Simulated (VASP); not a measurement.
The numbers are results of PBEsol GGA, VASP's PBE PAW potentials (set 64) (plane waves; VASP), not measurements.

The input files of a VASP run:

### KPOINTS
```
K-points
0
Gamma
7 7 7
0 0 0
```

POSCAR:
```
Li2S
1
    0.0000000000     2.8272200709     2.8272200709
    2.8272200709     0.0000000000     2.8272200709
    2.8272200709     2.8272200709     0.0000000000
Li S
2 1
Direct
  0.2500000000   0.2500000000   0.2500000000
  0.7500000000   0.7500000000   0.7500000000
  0.0000000000   0.0000000000   0.0000000000
```

**INCAR**
```
LASPH  =  T   # aspherical one-centre terms
LWAVE  =  F
SYSTEM  =  Li2S
NELM  =  100   # most electronic steps
SIGMA  =  0.01   # width (eV)
ISMEAR  =  0   # Gaussian
LREAL  =  F   # projection in real space or not
IBRION  =  8   # DFPT with symmetry
ALGO  =  Normal   # blocked Davidson
ENCUT  =  520
GGA  =  PS
NSW  =  1   # most ionic steps
PREC  =  Accurate
LCHARG  =  F
EDIFF  =  1E-8   # SCF stop (eV)
LEPSILON  =  T
```

POTCAR, in this order: Li_sv S (PBE.64 set). Program: vasp_std.

The run wrote:

### OUTCAR
```


 HEAD OF MICROSCOPIC STATIC DIELECTRIC TENSOR (INDEPENDENT PARTICLE, excluding Hartree and local field effects)
 ------------------------------------------------------
           4.452912     0.000000    -0.000000
           0.000000     4.452912     0.000000
          -0.000000    -0.000000     4.452912
 ------------------------------------------------------

 MACROSCOPIC STATIC DIELECTRIC TENSOR (including local field effects in DFT)
 ------------------------------------------------------
           3.981583     0.000000    -0.000000
           0.000000     3.981583    -0.000000
           0.000000     0.000000     3.981583
 ------------------------------------------------------

 PIEZOELECTRIC TENSOR (including local field effects)  for field in x, y, z        (e  Angst)
          XX          YY          ZZ          XY          YZ          ZX
  --------------------------------------------------------------------------------
  x     0.00000     0.00000     0.00000     0.00000     0.00000     0.00000
  y     0.00000     0.00000     0.00000     0.00000     0.00000     0.00000
  z     0.00000     0.00000     0.00000     0.00000     0.00000     0.00000

 PIEZOELECTRIC TENSOR (including local field effects)  for field in x, y, z        (C/m^2)
          XX          YY          ZZ          XY          YZ          ZX
  --------------------------------------------------------------------------------
  x     0.00000     0.00000     0.00000     0.00000     0.00000     0.00000
  y     0.00000     0.00000     0.00000     0.00000     0.00000     0.00000
  z     0.00000     0.00000     0.00000     0.00000     0.00000     0.00000

 BORN EFFECTIVE CHARGES (including local field effects) (in |e|, cummulative output)
 ---------------------------------------------------------------------------------
 ion    1
    1     0.93257    -0.00000    -0.00000
    2     0.00000     0.93257    -0.00000
    3     0.00000    -0.00000     0.93257
 ion    2
    1     0.93257    -0.00000    -0.00000
    2     0.00000     0.93257    -0.00000
    3     0.00000     0.00000     0.93257
 ion    3
    1    -1.86515     0.00000    -0.00000
    2     0.00000    -1.86515    -0.00000
    3    -0.00000    -0.00000    -1.86515
```
(Selected blocks of OUTCAR.)

File OUTCAR:
```
 val. band max:        1.5567495742   @ k =   0.0000   0.0000   0.0000

 cond. band min:       4.9124788945   @ k =   0.4286   0.4286   0.0000


 Fermi energy:         1.6798559587

 k-point     1 :       0.0000    0.0000    0.0000
  band No.  band energies     occupation
      1     -41.9030      2.00000
      2     -41.8529      2.00000
      3      -9.5236      2.00000
      4       1.5567      2.00000
      5       1.5567      2.00000
      6       1.5567      2.00000
      7       5.7808      0.00000
      8       7.7147      0.00000
      9       7.7147      0.00000
     10       7.7147      0.00000

 k-point     2 :       0.1429    0.0000    0.0000
  band No.  band energies     occupation
      1     -41.9002      2.00000
      2     -41.8551      2.00000
      3      -9.4468      2.00000
      4       0.7738      2.00000
      5       1.4388      2.00000
      6       1.4388      2.00000
      7       6.3210      0.00000
      8       8.0173      0.00000
      9       8.0173      0.00000
     10       8.1968      0.00000

 k-point     3 :       0.2857    0.0000    0.0000
  band No.  band energies     occupation
      1     -41.8928      2.00000
      2     -41.8617      2.00000
      3      -9.2599      2.00000
      4      -0.5079      2.00000
      5       1.2075      2.00000
      6       1.2075      2.00000
      7       7.0735      0.00000
      8       8.2869      0.00000
      9       8.2869      0.00000
     10       9.2026      0.00000

 k-point     4 :       0.4286    0.0000    0.0000
  band No.  band energies     occupation
      1     -41.8824      2.00000
      2     -41.8713      2.00000
      3      -9.0924      2.00000
      4      -1.3320      2.00000
      5       1.0474      2.00000
      6       1.0474      2.00000
      7       7.5948      0.00000
      8       8.0892      0.00000
      9       8.0892      0.00000
     10       9.8265      0.00000

 k-point     5 :       0.1429    0.1429    0.0000
...
```

The compound is Li2S in the antifluorite structure. It was relaxed first.
